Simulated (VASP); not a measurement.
Here is a VASP 6.6.1 calculation.

INCAR

```
SYSTEM = Sc3MoSeS
PREC = Accurate
ENCUT = 520
EDIFF = 1E-6
ISMEAR = 1
SIGMA = 0.1
LREAL = .False.
LASPH = .True.
NELM = 60
ALGO = Fast
ISIF = 2
LWAVE = .False.
LCHARG = .True.
LDIPOL = .True.
IDIPOL = 3
DIPOL = 0.5 0.5 0.518
GGA = PS
IVDW = 12
LVHAR = .True.
LVACPOTAV = .True.
KPAR = 2
```

Contents of KPOINTS:

```
regular mesh
0
Gamma
  12 12 1
  0 0 0
```

POSCAR

```
Sc3MoSeS                                
1.0
    1.6087444800      2.7864272000      0.0000000000
   -3.2174889600      0.0000000000      0.0000000000
    0.0000000000      0.0000000000     25.1082626300
  Sc              S               Mo              Se            
     3     1     1     1
Selective dynamics
Direct
     0.3333330000000032    0.6666669999999968    0.2787926900000031   F   F   F
     0.6666669999999968    0.3333330000000032    0.3773169405626099   T   T   T
     0.3333330000000032    0.6666669999999968    0.4769952057484022   T   T   T
     0.3333330000000032    0.6666669999999968    0.5801120460786430   T   T   T
     0.0000000000000000    0.0000000000000000    0.6418460554844857   T   T   T
     0.3333330000000032    0.6666669999999968    0.7093835014857127   T   T   T
```

Potentials or basis: VASP PAW PBE potentials, release 64 (Sc_sv, S, Mo_sv, Se).

Command:

```console
$ cat potpaw_PBE.64/Sc_sv/POTCAR potpaw_PBE.64/S/POTCAR potpaw_PBE.64/Mo_sv/POTCAR potpaw_PBE.64/Se/POTCAR > POTCAR
$ mpirun -np 2 vasp_std > vasp.out
```

**Question.** Predict the dispersion energy per atom.

**Answer.** -0.347 eV.

**Question.** Predict the work function of the upper face.

**Answer.** 4.06 eV.

**Question.** Predict the work function of the lower face.

**Answer.** 3.47 eV.

**Question.** Predict the band gap on the k mesh.

**Answer.** None (metal or under the smearing width).

Forces on the atoms (eV/Å):
```
Sc   0.000  0.000  0.021
Sc   0.000  0.000  0.004
Sc   0.000  0.000  0.007
S    0.000  0.000 -0.012
Mo   0.000  0.000 -0.001
Se   0.000  0.000 -0.020
```

Caveat: the PAW data sets were made with another functional, which shifts forces and pressure a little.

Run time: the VASP run behind this needed 5.5 min of wall time on 2 MPI ranks of Intel Xeon Platinum 8488C (Sapphire Rapids). The host was shared with other jobs, which can slow a run.
